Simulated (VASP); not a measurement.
These are PBEsol GGA, VASP's PBE PAW potentials (set 64) (plane waves; VASP) values and carry that method's errors.

VASP input:

KPOINTS:
```
Automatic mesh
0
Gamma
13 13 5
0 0 0
```

INCAR:
```
! general
SYSTEM =HgO
PREC   =Accurate
ENCUT  =520
LREAL  =.FALSE.
LASPH  =.TRUE.
NBANDS =96

! electronic loop
EDIFF  =1E-7
NELM   =100
ALGO   =Normal
LMAXMIX=6

! smearing
ISMEAR =0
SIGMA  =0.01

! functional
GGA    =PS

! output
LWAVE  =.FALSE.
LCHARG =.FALSE.
NEDOS  =1001

! other
LOPTICS=.TRUE.
CSHIFT =0.1
```

### POSCAR
```
HgO
1
    3.5974708826     0.0000000000    -0.0000000000
   -1.7987354413     3.1155010018     0.0000000000
    0.0000000000    -0.0000000000     8.7318934675
Hg O
3 3
Direct
  0.2464021626   0.2464021626   0.5000000000
  0.7535978374   0.0000000000   0.8333330000
  0.0000000000   0.7535978374   0.1666670000
  0.5340392184   0.5340392184   0.0000000000
  0.4659607816   0.0000000000   0.3333330000
  1.0000000000   0.4659607816   0.6666670000
```

POTCAR, in this order: Hg O (PBE.64 set). Program: vasp_std.

The run wrote:

File OUTCAR:
```
 ion  position               nearest neighbor table
   1  0.246  0.246  0.500-   5 2.06   6 2.06   5 2.82   6 2.82   6 2.88   5 2.88   3 3.29   2 3.29
                             2 3.77   3 3.77   3 3.77   2 3.77
   2  0.754  0.000  0.833-   6 2.06   4 2.06   6 2.82   4 2.82   6 2.88   4 2.88   1 3.29   3 3.29
                             1 3.77   1 3.77   3 3.77   3 3.77
   3  0.000  0.754  0.167-   5 2.06   4 2.06   5 2.82   4 2.82   5 2.88   4 2.88   1 3.29   2 3.29
                             1 3.77   1 3.77   2 3.77   2 3.77
   4  0.534  0.534  0.000-   2 2.06   3 2.06   2 2.82   3 2.82   3 2.88   2 2.88
   5  0.466  0.000  0.333-   3 2.06   1 2.06   3 2.82   1 2.82   3 2.88   1 2.88
   6  0.000  0.466  0.667-   2 2.06   1 2.06   2 2.82   1 2.82   2 2.88   1 2.88
  LATTYP: Found a hexagonal cell.
 ALAT       =     3.5974708826
 C/A-ratio  =     2.4272311722
 Subroutine PRICEL returns:
 Original cell was already a primitive cell.
 Subroutine GETGRP returns: Found  6 space group operations
The static configuration has the point symmetry C_2 .
 The point group associated with its full space group is D_3 .
The dynamic configuration has the point symmetry C_2 .
 Subroutine INISYM returns: Found  6 space group operations
 Subroutine IBZKPT returns following result:
 Found     91 irreducible k-points:

 Following reciprocal coordinates:
            Coordinates               Weight
  0.000000  0.000000  0.000000      1.000000
  0.076923 -0.000000  0.000000      6.000000
  0.153846  0.000000  0.000000      6.000000
  0.230769  0.000000  0.000000      6.000000
  0.307692  0.000000  0.000000      6.000000
  0.384615  0.000000  0.000000      6.000000
  0.461538  0.000000  0.000000      6.000000
  0.076923  0.076923  0.000000      6.000000
  0.153846  0.076923  0.000000     12.000000
  0.230769  0.076923  0.000000     12.000000
  0.307692  0.076923  0.000000     12.000000
  0.384615  0.076923  0.000000     12.000000
  0.461538  0.076923  0.000000      6.000000
  0.153846  0.153846  0.000000      6.000000
  0.230769  0.153846  0.000000     12.000000
...
```

File OSZICAR:
```
       N       E                     dE             d eps       ncg     rms          rms(c)
DAV:   1     0.524817023883E+03    0.52482E+03   -0.21510E+04 17472   0.553E+02
DAV:   2     0.126875862518E+02   -0.51213E+03   -0.42605E+03 19264   0.192E+02
DAV:   3    -0.238547711602E+02   -0.36542E+02   -0.35748E+02 20376   0.571E+01
DAV:   4    -0.241048865513E+02   -0.25012E+00   -0.24998E+00 19928   0.483E+00
DAV:   5    -0.241052367156E+02   -0.35016E-03   -0.35016E-03 19976   0.162E-01    0.234E+01
DAV:   6    -0.196013610896E+02    0.45039E+01   -0.30038E+00 22704   0.177E+01    0.175E+01
DAV:   7    -0.193014426428E+02    0.29992E+00   -0.12116E+00 19584   0.360E+00    0.951E+00
DAV:   8    -0.192043910258E+02    0.97052E-01   -0.22143E-01 19488   0.144E+00    0.168E+00
DAV:   9    -0.192024644249E+02    0.19266E-02   -0.12894E-02 20456   0.351E-01    0.353E-01
DAV:  10    -0.192014311257E+02    0.10333E-02   -0.27541E-03 19376   0.172E-01    0.113E-01
DAV:  11    -0.192014927651E+02   -0.61639E-04   -0.29651E-04 20056   0.498E-02    0.228E-02
DAV:  12    -0.192014977849E+02   -0.50198E-05   -0.19555E-05 19952   0.124E-02    0.131E-02
DAV:  13    -0.192014986433E+02   -0.85838E-06   -0.85024E-07 19816   0.275E-03    0.176E-03
DAV:  14    -0.192014988405E+02   -0.19718E-06   -0.71821E-08 17592   0.980E-04    0.156E-03
DAV:  15    -0.192014988027E+02    0.37826E-07   -0.98212E-09 10912   0.338E-04
   1 F= -.19201499E+02 E0= -.19201499E+02  d E =-.223664E-34
 imaginary and real dielectric function
```

### OUTCAR
```
------------------------ aborting loop because EDIFF is reached ----------------------------------------
  FORCE on cell =-STRESS in cart. coord.  units (eV):
  Direction    XX          YY          ZZ          XY          YZ          ZX
  --------------------------------------------------------------------------------------
  Total        0.0150252      0.0150252     -0.0282356     -0.0000000     -0.0000000      0.0000000
  in kB        0.2459790      0.2459789     -0.4622475     -0.0000000     -0.0000000      0.0000000
  external PRESSURE =       0.0099035 kB  Pullay stress =       0.0000000 kB
  volume of cell :       97.87
      direct lattice vectors                 reciprocal lattice vectors
     3.597470883  0.000000000  0.000000000     0.277973063  0.160487832  0.000000000
    -1.798735441  3.115501002  0.000000000     0.000000000  0.320975663  0.000000000
     0.000000000  0.000000000  8.731893468     0.000000000  0.000000000  0.114522698
  FREE ENERGIE OF THE ION-ELECTRON SYSTEM (eV)
  ---------------------------------------------------
  free  energy   TOTEN  =       -19.2014988027 eV

  energy  without entropy=      -19.2014988027  energy(sigma->0) =      -19.20149880

 plasma frequency squared (from intraband transitions) (eV^2)
  --------------------------------------------------------------------------------------
       0.000       0.000       0.000
       0.000       0.000       0.000
       0.000      -0.000       0.000

 plasma frequency squared (from interband transitions, int dw w eps(2)(w)) (eV^2)
  --------------------------------------------------------------------------------------
     611.753       0.000      -0.000       0.000      -0.000       0.000
      -0.000       0.000     611.753       0.000      -0.000       0.000
      -0.000      -0.000      -0.000      -0.000     606.247       0.000
```
(Selected blocks of OUTCAR.)

OUTCAR:
```
 val. band max:        0.9530363434   @ k =   0.2308   0.0000   0.4000

 cond. band min:       2.1469993102   @ k =   0.0769  -0.0000   0.0000


 Fermi energy:         1.0365131963

 k-point     1 :       0.0000    0.0000    0.0000
  band No.  band energies     occupation
      1     -16.7101      2.00000
      2     -16.0384      2.00000
      3     -16.0383      2.00000
      4      -6.0411      2.00000
      5      -6.0411      2.00000
      6      -5.5201      2.00000
      7      -5.4066      2.00000
      8      -5.4066      2.00000
      9      -4.8994      2.00000
     10      -4.6237      2.00000
     11      -4.4422      2.00000
     12      -4.4422      2.00000
     13      -4.2289      2.00000
     14      -4.2289      2.00000
     15      -4.0632      2.00000
     16      -4.0632      2.00000
     17      -4.0221      2.00000
     18      -3.8295      2.00000
     19      -2.5538      2.00000
     20      -2.5538      2.00000
     21      -1.2895      2.00000
     22      -1.1840      2.00000
     23      -0.7274      2.00000
     24      -0.7274      2.00000
     25       0.4803      2.00000
     26       0.8012      2.00000
     27       0.8013      2.00000
     28       2.1562      0.00000
     29       4.2567      0.00000
     30       4.2568      0.00000
     31       7.9804      0.00000
     32       7.9804      0.00000
     33      11.4049      0.00000
     34      12.5738      0.00000
     35      12.5738      0.00000
     36      13.2154      0.00000
     37      14.6046      0.00000
     38      15.4364      0.00000
     39      15.4365      0.00000
     40      16.8924      0.00000
     41      16.8924      0.00000
     42      16.9884      0.00000
     43      17.5081      0.00000
     44      17.7140      0.00000
     45      17.7141      0.00000
     46      18.3741      0.00000
     47      18.3741      0.00000
     48      19.6735      0.00000
     49      20.2088      0.00000
     50      20.2088      0.00000
     51      20.8593      0.00000
...
```

The dielectric response may not be converged in the k-mesh; for small gaps it tends to come out too large. Without a dispersion term in the relaxation, distances and binding between the weakly bound layers, chains or molecules are unreliable, and so is what depends on them. Unless said otherwise, spin-orbit coupling is left out, though it shifts the bands of the heavy elements here.

The structure comes from a computed database's HgO entry (P3_121); how it stands against other phases isn't given here. It was relaxed first.
